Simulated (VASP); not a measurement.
Input:

```xyz
4
Lattice="5.2800 0.0000 0.0000 0.0000 5.2800 0.0000 0.0000 0.0000 25.5600" Properties=species:S:1:pos:R:3 pbc="T T T"
K      2.6400     0.0000     8.8200
K      0.0000     2.6400    11.4600
K      2.6400     0.0000    14.1000
K      0.0000     2.6400    16.7400
```

Computed with PBE GGA, VASP's PBE PAW potentials (set 64) (plane waves; VASP 6.6.1). Numerical set-up: PREC = Normal, 400 eV cut-off, 5×5×1 Γ-centred mesh, first-order Methfessel-Paxton smearing of 0.10 eV, potentials K_sv.

Task: Estimate the energy per atom (σ→0), band gap (on the k-mesh) with the smallest direct gap where there is one.

Result: 
```
Item                                                        Result
------------------------  ----------------------------------------
band gap (on the k-mesh)  none (metal, semimetal or under 0.01 eV)
energy per atom (σ→0)                               -0.940 eV/atom
```

Total energies compare only between runs with the same potentials, cut-off and functional.

The cell is a thin slab with vacuum, built from K (bcc): (100) face.
